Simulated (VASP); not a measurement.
Input:

```
AuK3O
1.0
    5.22439     0.00000     0.00000
    0.00000     5.22439     0.00000
    0.00000     0.00000     5.22439
K Au O
3 1 1
Direct
  0.00000   0.50000   0.50000
  0.50000   0.00000   0.50000
  0.50000   0.50000   0.00000
  0.00000   0.00000   0.00000
  0.50000   0.50000   0.50000
```

Computed with r2SCAN meta-GGA, VASP's PBE PAW potentials (set 64) (plane waves; VASP). Run with 520 eV cut-off, 5×5×5 Γ-centred mesh, tetrahedra with Blöchl corrections, potentials K_sv Au O.

The cores are frozen, which limits the accuracy of field gradients.

Q: Give the principal components of the electric field gradient (V/Å²) and the asymmetry η at each nucleus.

A: 
```json
[
 {"atom": "K1", "Vxx": "42.1", "Vyy": "42.1", "Vzz": "-84.1", "η": "0.00"},
 {"atom": "K2", "Vxx": "42.1", "Vyy": "42.1", "Vzz": "-84.1", "η": "0.00"},
 {"atom": "K3", "Vxx": "42.1", "Vyy": "42.1", "Vzz": "-84.1", "η": "0.00"},
 {"atom": "Au4", "Vxx": "0.0", "Vyy": "0.0", "Vzz": "0.0", "η": "-"},
 {"atom": "O5", "Vxx": "0.0", "Vyy": "0.0", "Vzz": "0.0", "η": "-"}
]
```

The structure comes from a computed database's K3AuO entry (Pm-3m); how it stands against other phases isn't given here. The cell was not relaxed at this level.
